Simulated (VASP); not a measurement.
# KRb2MoF6 in VASP: a series of runs

One slab, KRb2MoF6, is run at these levels: PBE; tasks: single point.

Program: VASP 6.6.1. These are calculated values, not measurements. Logs are shortened: lines on timing, memory, paths and dates and some standing lists are left out, and cuts for length are marked.

**1. The structure**

The cell holds a slab with vacuum, 10 atoms: a = 6.100 Å, b = 6.269 Å, c = 14.433 Å, α = 90.00°, β = 90.00°, γ = 62.56°.

The cell was built by a generator and needn't be a form met in nature.

**2. Single point, PBE**

File INCAR:

```
  PREC = Accurate
  ENCUT = 520
  EDIFF = 1E-6
  ISMEAR = 0
  SIGMA = 0.1
  LREAL = F
  LASPH = T
  NELM = 100
  ALGO = Fast
  ISIF = 2
  LWAVE = F
  LCHARG = F
  GGA = PE
  NBANDS = 52
```

File KPOINTS:

```
regular mesh
0
Gamma
  3 3 1
```

File POSCAR:

```
KRb2MoF6
1.0
   -6.0998780000      0.0000000000      0.0000000000
   -2.8886420000      5.5638510000      0.0000000000
    0.0000000000      0.0000000000    -14.4328160000
Mo K Rb F
1 1 2 6
Direct
    0.6356077788      0.7585246262      0.6672286960
    0.4235978119      0.2814796802      0.8736502980
    0.7459158359      0.7091115488      0.9644192097
    0.9946958424      0.1160056227      0.7655124267
    0.6808470261      0.1740143652      0.9866991306
    0.2336972474      0.6715063002      0.9722645255
    0.0283790000      0.5497000189      0.6656700259
    0.4654640934      0.1210526666      0.6837276939
    0.6311682957      0.5049865642      0.7410543445
    0.2324996805      0.0206042541      0.9239590528
```

Potentials or basis: VASP PAW PBE potentials, release 64 (Mo_sv, K_sv, Rb_sv, F).

Started as:

```bash
$ cat potpaw_PBE.64/Mo_sv/POTCAR potpaw_PBE.64/K_sv/POTCAR potpaw_PBE.64/Rb_sv/POTCAR potpaw_PBE.64/F/POTCAR > POTCAR
$ mpirun -np 1 vasp_std > vasp.out
```

OUTCAR:

```text
PREC = Accurate
   ENCUT = 520
   EDIFF = 1E-6
   ISMEAR = 0
   LREAL = F
   LASPH = T
   NELM = 100
   ISIF = 2
   GGA = PE

 ion  position               nearest neighbor table
   1  0.636  0.759  0.667-   9 1.92   8 2.03   7 2.14   4 3.77   4 3.86   4 4.04   3 4.33
   2  0.424  0.281  0.874-   5 2.15  10 2.51   6 2.60   3 3.46   4 3.51   4 3.59   3 3.97   3 4.20

   3  0.746  0.709  0.964-   5 2.77   6 2.88  10 2.89   6 3.24   2 3.46   5 3.57   9 3.65   2 3.97
                             2 4.20   1 4.33   4 4.38   4 4.54   4 5.00
   4  0.995  0.116  0.766-   9 2.45  10 2.63   8 3.12   7 3.17   8 3.42   2 3.51   2 3.59   5 3.65
                             7 3.75   1 3.77   1 3.86   1 4.04   3 4.38   3 4.54   3 5.00
   5  0.681  0.174  0.987-   2 2.15   3 2.77   3 3.57   4 3.65
   6  0.234  0.672  0.972-   2 2.60   3 2.88   3 3.24
   7  0.028  0.550  0.666-   1 2.14   4 3.17   4 3.75
   8  0.465  0.121  0.684-   1 2.03   4 3.12   4 3.42
   9  0.631  0.505  0.741-   1 1.92   4 2.45   3 3.65
  10  0.232  0.021  0.924-   2 2.51   4 2.63   3 2.89

  LATTYP: Found a simple monoclinic cell.
 ALAT       =     6.0998780000
 B/A-ratio  =     2.3660827315
 C/A-ratio  =     1.0277297815
 COS(beta)  =    -0.4607800110

  Lattice vectors:

 A1 = (  -6.0998780000,   0.0000000000,   0.0000000000)
 A2 = (   0.0000000000,   0.0000000000, -14.4328160000)
 A3 = (   2.8886420000,  -5.5638510000,   0.0000000000)

Analysis of symmetry for initial positions (statically):
=====================================================================
 Subroutine PRICEL returns:
 Original cell was already a primitive cell.

 Routine SETGRP: Setting up the symmetry group for a
 simple monoclinic supercell.

 Subroutine GETGRP returns: Found  1 space group operations
 (whereof  1 operations were pure point group operations)
 out of a pool of  4 trial point group operations.

The static configuration has the point symmetry C_1 .

Analysis of symmetry for dynamics (positions and initial velocities):
=====================================================================
 Subroutine PRICEL returns:
 Original cell was already a primitive cell.

 Routine SETGRP: Setting up the symmetry group for a
 simple monoclinic supercell.

 Subroutine GETGRP returns: Found  1 space group operations
 (whereof  1 operations were pure point group operations)
 out of a pool of  4 trial point group operations.

The dynamic configuration has the point symmetry C_1 .

 Subroutine INISYM returns: Found  1 space group operations
 (whereof  1 operations are pure point group operations),
 and found     1 'primitive' translations

----------------------------------------------------------------------------------------

                                     Primitive cell

  volume of cell :     489.8326

  direct lattice vectors                    reciprocal lattice vectors
    -6.099878000  0.000000000  0.000000000    -0.163937705 -0.085113232  0.000000000
    -2.888642000  5.563851000  0.000000000     0.000000000  0.179731628  0.000000000
     0.000000000  0.000000000-14.432816000     0.000000000  0.000000000 -0.069286548

  length of vectors
     6.099878000  6.269026284 14.432816000     0.184715547  0.179731628  0.069286548

  position of ions in fractional coordinates (direct lattice)
     0.635607779  0.758524626  0.667228696
     0.423597812  0.281479680  0.873650298
     0.745915836  0.709111549  0.964419210
     0.994695842  0.116005623  0.765512427
     0.680847026  0.174014365  0.986699131
     0.233697247  0.671506300  0.972264526
     0.028379000  0.549700019  0.665670026
     0.465464093  0.121052667  0.683727694
     0.631168296  0.504986564  0.741054345
     0.232499680  0.020604254  0.923959053

  ion indices of the primitive-cell ions
   primitive index   ion index
                 1           1
                 2           2
                 3           3
                 4           4
                 5           5
                 6           6
                 7           7
                 8           8
                 9           9
                10          10

----------------------------------------------------------------------------------------

 KPOINTS: regular mesh

Automatic generation of k-mesh.
 Grid dimensions read from file:
 generate k-points for:    3    3    1

 Generating k-lattice:

  Cartesian coordinates                     Fractional coordinates (reciprocal lattice)
    -0.054645902 -0.028371077  0.000000000     0.333333333  0.000000000  0.000000000
     0.000000000  0.059910543  0.000000000     0.000000000  0.333333333  0.000000000
     0.000000000  0.000000000 -0.069286548     0.000000000  0.000000000  1.000000000

  Length of vectors
     0.061571849  0.059910543  0.069286548

  Shift w.r.t. Gamma in fractional coordinates (k-lattice)
     0.000000000  0.000000000  0.000000000

 Subroutine IBZKPT returns following result:
 ===========================================

 Found      5 irreducible k-points:

 Following reciprocal coordinates:
            Coordinates               Weight
  0.000000  0.000000  0.000000      1.000000
  0.333333  0.000000  0.000000      2.000000
  0.000000  0.333333  0.000000      2.000000
  0.333333  0.333333  0.000000      2.000000
 -0.333333  0.333333  0.000000      2.000000
   k-points           NKPTS =      5   k-points in BZ     NKDIM =      5   number of bands    NBANDS=     52
   number of dos      NEDOS =    301   number of ions     NIONS =     10
   total plane-waves  NPLWV = 248832
   dimension x,y,z NGX =    48 NGY =   48 NGZ =  108
   dimension x,y,z NGXF=    96 NGYF=   96 NGZF=  216
   ions per type =               1   1   2   6
   NGX,Y,Z   is equivalent  to a cutoff of  13.08, 12.73, 12.44 a.u.
   NGXF,Y,Z  is equivalent  to a cutoff of  26.16, 25.46, 24.88 a.u.
 SYSTEM =  unknown system
   PREC   = accura    normal or accurate (medium, high low for compatibility)
   ISTART =      0    job   : 0-new  1-cont  2-samecut
   ICHARG =      2    charge: 1-file 2-atom 10-const
   ISPIN  =      1    spin polarized calculation?
   LNONCOLLINEAR =      F non collinear calculations
   LSORBIT =      F    spin-orbit coupling
   LASPH  =      T    aspherical Exc in radial PAW
   ENCUT  =  520.0 eV  38.22 Ry    6.18 a.u.  11.34 11.66 26.84*2*pi/ulx,y,z
   NELM   =    100;   NELMIN=  2; NELMDL= -5     # of ELM steps
   EDIFF  = 0.1E-05   stopping-criterion for ELM
   LREAL  =      F    real-space projection
   EDIFFG = 0.1E-04   stopping-criterion for IOM
   NSW    =      0    number of steps for IOM
   IBRION =     -1    ionic relax: 0-MD 1-quasi-New 2-CG
   NFREE  =      0    steps in history (QN), initial steepest desc. (CG)
   ISIF   =      2    stress and relaxation
   ISYM   =      2    0-nonsym 1-usesym 2-fastsym
   POTIM  = 0.5000    time-step for ionic-motion
   TEBEG  =    0.0;   TEEND  =   0.0 temperature during run
   PSTRESS=    0.0 pullay stress
   NELECT =      83.0000    total number of electrons
   NUPDOWN=      -1.0000    fix difference up-down
   EMIN   =  10.00;   EMAX   =-10.00  energy-range for DOS
   EFERMI =   0.00;   METHOD = LEGACY
   ISMEAR =     0;   SIGMA  =   0.10  broadening in eV -4-tet -1-fermi 0-gaus
   EFERMI_NEDOS =   21; number of points for ismear=-14 and -15
   IALGO  =     68    algorithm
   IMIX   =      4    mixing-type and parameters
     AMIX     =   0.40;   BMIX     =  1.00
     AMIX_MAG =   1.60;   BMIX_MAG =  1.00
  volume/ion in A,a.u.               =      48.98       330.56
  Fermi-wavevector in a.u.,A,eV,Ry     =   0.905910  1.711921 11.165928  0.820673
  Thomas-Fermi vector in A             =   2.029534
   LORBIT       =      0    0 simple, 1 ext, 2 COOP (PROOUT), +10 PAW based schemes
   GGA     = PE    functional components
   LHFCALC =     F    Hartree Fock is set to
   AEXX    =    0.0000 exact exchange contribution
   IVDW    =     0    specifies the selected vdW correction
   LEPSILON=     F    determine dielectric tensor
   LRPA    =     F    only Hartree local field effects (RPA)
 non-spin polarized calculation
 RMM-DIIS sequential band-by-band and
 Gauss-broadening in eV      SIGMA  =   0.10
  energy-cutoff  :      520.00
  volume of cell :      489.83
 maximum number of plane-waves:     13213
 NGX is ok and might be reduce to    48
   NGX = 23   NGY = 23   NGZ = 53

 number of electron      82.9999994 magnetization

 Free energy of the ion-electron system (eV)
  ---------------------------------------------------
  ext. energy  EPLUGINS =         0.00000000
  ---------------------------------------------------
  free energy    TOTEN  =       -40.36855172 eV

  energy without entropy =      -40.18974314  energy(sigma->0) =      -40.27914743

 E-fermi :  -3.3932     XC(G=0):  -4.2974

 val. band max:       -3.3986602379   @ k =   0.0000   0.0000   0.0000
 cond. band min:      -3.3877270523   @ k =   0.0000   0.0000   0.0000
 fundamental gap:      0.0109331857
 Fermi energy:        -3.3931692164

 k-point     1 :       0.0000    0.0000    0.0000
  band No.  band energies     occupation
      1     -65.4091      2.00000
      2     -40.1705      2.00000
      3     -39.5473      2.00000
      4     -38.8587      2.00000
      5     -31.1016      2.00000
      6     -29.8281      2.00000
[... 44 lines left out ...]
     51       3.0394      0.00000
     52       3.5266      0.00000

 k-point     2 :       0.3333    0.0000    0.0000
  band No.  band energies     occupation
      1     -65.4091      2.00000
      2     -40.1705      2.00000
      3     -39.5473      2.00000
      4     -38.8587      2.00000
      5     -31.1007      2.00000
      6     -29.8268      2.00000
[... 44 lines left out ...]
     51       3.1525      0.00000
     52       4.1875      0.00000

 k-point     3 :       0.0000    0.3333    0.0000
  band No.  band energies     occupation
      1     -65.4091      2.00000
      2     -40.1706      2.00000
      3     -39.5473      2.00000
      4     -38.8586      2.00000
      5     -31.1013      2.00000
      6     -29.8256      2.00000
[... 44 lines left out ...]
     51       3.0796      0.00000
     52       4.3551      0.00000

 k-point     4 :       0.3333    0.3333    0.0000
  band No.  band energies     occupation
      1     -65.4091      2.00000
      2     -40.1705      2.00000
      3     -39.5473      2.00000
      4     -38.8587      2.00000
      5     -31.1006      2.00000
      6     -29.8278      2.00000
[... 44 lines left out ...]
     51       3.0498      0.00000
     52       3.5423      0.00000

 k-point     5 :      -0.3333    0.3333    0.0000
  band No.  band energies     occupation
      1     -65.4091      2.00000
      2     -40.1706      2.00000
      3     -39.5473      2.00000
      4     -38.8586      2.00000
      5     -31.1005      2.00000
      6     -29.8261      2.00000
[... 44 lines left out ...]
     51       3.2351      0.00000
     52       4.0536      0.00000

------------------------ aborting loop because EDIFF is reached ----------------------------------------

  FORCE on cell =-STRESS in cart. coord.  units (eV):
  Direction    XX          YY          ZZ          XY          YZ          ZX
  --------------------------------------------------------------------------------------
  -------------------------------------------------------------------------------------
  Total       -1.7099945     -3.1107627     -0.8042357      0.5175619      1.0587288      1.0977849
  in kB       -5.5931644    -10.1748906     -2.6305480      1.6928762      3.4629610      3.5907082
  external PRESSURE =      -6.1328677 kB  Pullay stress =       0.0000000 kB

 VOLUME and BASIS-vectors are now :
 -----------------------------------------------------------------------------
  energy-cutoff  :      520.00
  volume of cell :      489.83
      direct lattice vectors                 reciprocal lattice vectors
    -6.099878000  0.000000000  0.000000000    -0.163937705 -0.085113232  0.000000000
    -2.888642000  5.563851000  0.000000000     0.000000000  0.179731628  0.000000000
     0.000000000  0.000000000-14.432816000     0.000000000  0.000000000 -0.069286548

 POSITION                                       TOTAL-FORCE (eV/Angst)
 -----------------------------------------------------------------------------------
     -6.06824      4.22032     -9.62999        -2.424710      0.381254     -0.873553
     -3.39699      1.56611    -12.60923         0.917893      0.982602      0.525220
     -6.59836      3.94539    -13.91929         0.178025     -0.032645     -0.763027
     -6.40262      0.64544    -11.04850        -0.393013     -1.059256     -0.530469
     -4.65575      0.96819    -14.24085        -0.886613     -0.509861     -0.587561
     -3.36527      3.73616    -14.03251         0.244631     -0.465991      0.360756
     -1.76099      3.05845     -9.60749         2.262697      1.553007      0.043610
     -3.18895      0.67352     -9.86812         0.098945     -2.438908      0.422296
     -5.30878      2.80967    -10.69550         0.384638      1.218586      0.526898
     -1.47774      0.11464    -13.33533        -0.382492      0.371211      0.875827
 -----------------------------------------------------------------------------------
    total drift:                                0.000806      0.001765      0.000067

  FREE ENERGIE OF THE ION-ELECTRON SYSTEM (eV)
  ---------------------------------------------------
  free  energy   TOTEN  =       -40.3685517203 eV

  energy  without entropy=      -40.1897431396  energy(sigma->0) =      -40.27914743
```

It took 8 min on 1 thread of AMD EPYC 7R13 (Zen 3), shared host; peak memory 0.6 GiB.

What came out:

```
Free energy            : -40.3686 eV
Largest force          : 2.745 eV/Å
Band gap on the k mesh : none (metal or under the smearing width)
```

Forces on the atoms (eV/Å):
```
Mo  -2.425  0.381 -0.874
K    0.918  0.983  0.525
Rb   0.178 -0.033 -0.763
Rb  -0.393 -1.059 -0.530
F   -0.887 -0.510 -0.588
F    0.245 -0.466  0.361
F    2.263  1.553  0.044
F    0.099 -2.439  0.422
F    0.385  1.219  0.527
F   -0.382  0.371  0.876
```

Levels at points of the mesh, in eV from the Fermi level:
```tsv
k point	band 39	band 40	band 41	band 42	band 43	band 44	band 45	band 46
(0.00, 0.00, 0.00)	-0.19	-0.12	-0.03	-0.01	0.01	0.59	1.09	2.48
```

Caveat: the k mesh is coarse (spacing up to 0.39 Å⁻¹), so the values aren't converged; an odd number of electrons without spin polarisation forces a metal; a magnetic or distorted state may lie lower.

**3. Single point, PBE**

File INCAR:

```
ALGO = Fast
EDIFF = 1E-6
ENCUT = 520
GGA = PE
ISIF = 2
ISMEAR = 0
LASPH = T
LCHARG = T
LELF = T
LREAL = F
LVHAR = T
LWAVE = F
NBANDS = 52
NELM = 100
PREC = Accurate
SIGMA = 0.1
```

File KPOINTS:

```
k-points
0
Gamma
  3 3 1
```

File POSCAR:

```
KRb2MoF6
1.0
   -6.0998780000      0.0000000000      0.0000000000
   -2.8886420000      5.5638510000      0.0000000000
    0.0000000000      0.0000000000    -14.4328160000
Mo K Rb F
1 1 2 6
Direct
    0.6080777406      0.7904257321      0.6597471346
    0.3325973768      0.3477632668      0.9107665476
    0.7559579991      0.7033863775      0.9966144514
    0.9895002433      0.1300476954      0.7666432524
    0.7248233425      0.1097069278      0.9906659934
    0.2109899457      0.6832221064      0.9745260384
    0.9184611856      0.5892792600      0.5822641957
    0.3634743919      0.1335037549      0.6269502085
    0.4931701595      0.5639633412      0.6674649632
    0.3249292692      0.9631228442      0.8797601244
```

Potentials or basis: VASP PAW PBE potentials, release 64 (Mo_sv, K_sv, Rb_sv, F).

Started as:

```bash
$ cat potpaw_PBE.64/Mo_sv/POTCAR potpaw_PBE.64/K_sv/POTCAR potpaw_PBE.64/Rb_sv/POTCAR potpaw_PBE.64/F/POTCAR > POTCAR
$ mpirun -np 1 vasp_std > vasp.out
```

Run time: 6.5 min. Hardware: 1 thread of AMD EPYC 7R13 (Zen 3), shared host; peak memory 0.59 GiB.

Results (log left out):

```
Free energy            : -41.3284 eV
Largest force          : 3.337 eV/Å
Band gap on the k mesh : none (metal or under the smearing width)
```

Forces on the atoms (eV/Å):
```
Mo  -1.122  0.758  3.050
K   -0.290 -1.788  0.562
Rb   0.490 -0.003 -0.315
Rb   0.501 -0.080 -0.278
F   -0.153  0.621  0.402
F    0.096  1.438 -0.990
F    1.823  1.823 -1.859
F   -0.775 -2.439 -1.115
F    0.056 -0.214 -0.579
F   -0.627 -0.117  1.122
```

Levels at points of the mesh, in eV from the Fermi level:
```
           k point  band 38  band 39  band 40  band 41  band 42  band 43  band 44  band 45
(0.00, 0.00, 0.00)    -0.34    -0.24    -0.15    -0.05     0.01     0.05     0.74     1.32
```

Caveat: the k mesh is coarse (spacing up to 0.39 Å⁻¹), so the values aren't converged; an odd number of electrons without spin polarisation forces a metal; a magnetic or distorted state may lie lower.

**4. Single point, PBE**

File INCAR:

```
  PREC = Accurate
  ENCUT = 520
  EDIFF = 1E-7
  ISMEAR = 0
  SIGMA = 0.1
  LREAL = F
  LASPH = T
  NELM = 100
  ALGO = Fast
  ISIF = 2
  LWAVE = F
  LCHARG = F
  GGA = PE
  NBANDS = 52
```

File KPOINTS:

```
regular mesh
0
Gamma
  3 3 1
```

File POSCAR:

```
KRb2MoF6
1.0
   -6.0998780000      0.0000000000      0.0000000000
   -2.8886420000      5.5638510000      0.0000000000
    0.0000000000      0.0000000000    -14.4328160000
Mo K Rb F
1 1 2 6
Direct
    0.5812103658      0.7831045440      0.6495706035
    0.3158901146      0.3129819616      0.9554616369
    0.7310186396      0.6921748983      0.0318418803
    0.9710323759      0.1152209144      0.7588599481
    0.7058831352      0.2796099320      0.9517661695
    0.0697267030      0.7972208458      0.0336050844
    0.8351397719      0.6474001550      0.5585034133
    0.2922877478      0.1448173217      0.6417390757
    0.4396349801      0.5820351767      0.6587875852
    0.5591520225      0.8913371332      0.7955633883
```

Started as:

```bash
$ cat potpaw_PBE.64/Mo_sv/POTCAR potpaw_PBE.64/K_sv/POTCAR potpaw_PBE.64/Rb_sv/POTCAR potpaw_PBE.64/F/POTCAR > POTCAR
$ mpirun -np 1 vasp_std > vasp.out
```

It took 7.7 min on 1 thread of AMD EPYC 7R13 (Zen 3), shared host; peak memory 0.6 GiB.

It converged, with:

```yaml
Free_energy: -44.1822 eV
Largest_force: 2.825 eV/Å
Band_gap_on_the_k_mesh: none (metal or under the smearing width)
```

Forces in eV/Å, atoms in the order of the input:
```
Mo  -0.995  2.629 -0.290
K    0.057  0.316 -0.035
Rb   0.725 -0.022 -0.003
Rb   0.444  0.052 -0.483
F   -0.642  0.361  0.393
F   -0.478 -0.771  0.199
F    0.540  0.612 -0.706
F   -0.891 -1.908 -0.267
F    0.983 -1.020 -0.397
F    0.256 -0.248  1.588
```

Levels at points of the mesh, in eV from the Fermi level:
| k point | band 38 | band 39 | band 40 | band 41 | band 42 | band 43 | band 44 | band 45 | band 46 | band 47 |
| --- | --- | --- | --- | --- | --- | --- | --- | --- | --- | --- |
| (0.00, 0.00, 0.00) | -1.95 | -1.84 | -1.73 | -0.16 | -0.01 | 0.46 | 0.92 | 1.25 | 1.71 | 2.51 |

Caveat: the k mesh is coarse (spacing up to 0.39 Å⁻¹), so the values aren't converged; an odd number of electrons without spin polarisation forces a metal; a magnetic or distorted state may lie lower.
